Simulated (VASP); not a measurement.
These are PBEsol GGA, VASP's PBE PAW potentials (set 64) (plane waves; VASP) values and carry that method's errors.

VASP ran on this input.

File POSCAR:
```
InN
3.5278490
  0.0000000000   0.7071067184   0.7071067184
  0.7071067184   0.0000000000   0.7071067184
  0.7071067184   0.7071067184   0.0000000000
In N
1 1
Cartesian
  0.0000000000   0.0000000000   0.0000000000
  0.3535533592   0.3535533592   0.3535533592
```

KPOINTS:
```
K-points
0
Gamma
  14 14 14
0 0 0
```

**INCAR**
```
SYSTEM=InN
PREC=Accurate; ENCUT=520; LREAL=.FALSE.
LASPH=.TRUE.
EDIFF=1E-7; NELM=100; ALGO=Normal
LMAXMIX=4
ISMEAR=-5
GGA=PS
ISIF=2
LWAVE=.FALSE.; LCHARG=.TRUE.; LORBIT=11
NEDOS=601
```

POTCAR, in this order: In_d N (PBE.64 set). Program: vasp_std.

Unless said otherwise, spin-orbit coupling is left out, though it shifts the bands of the heavy elements here.

Task: Estimate the energy per atom (σ→0), band gap (on the k-mesh).

Result: 
| Item | Value |
|---|---|
| energy per atom (σ→0) | -5.779 eV/atom |
| band gap (on the k-mesh) | none (metal, semimetal or under 0.01 eV) |

OSZICAR:
```
...
DAV:   8    -0.115616837233E+02    0.20222E-01   -0.89643E-02  3269   0.282E+00    0.554E-01
DAV:   9    -0.115572960672E+02    0.43877E-02   -0.76494E-03  4457   0.187E+00    0.204E-01
DAV:  10    -0.115575129022E+02   -0.21683E-03   -0.10177E-03  2854   0.325E-01    0.663E-02
DAV:  11    -0.115575147519E+02   -0.18497E-05   -0.34756E-05  3996   0.798E-02    0.139E-02
DAV:  12    -0.115575144830E+02    0.26889E-06   -0.16988E-05  3229   0.475E-02    0.106E-02
DAV:  13    -0.115575136831E+02    0.79995E-06   -0.23608E-06  3948   0.277E-02    0.411E-03
DAV:  14    -0.115575136088E+02    0.74335E-07   -0.18168E-07  2325   0.373E-03
   1 F= -.11557514E+02 E0= -.11557514E+02  d E =0.000000E+00
```

The compound is InN in the zinc blende structure, a metastable form; wurtzite is the usual one. It was relaxed first.
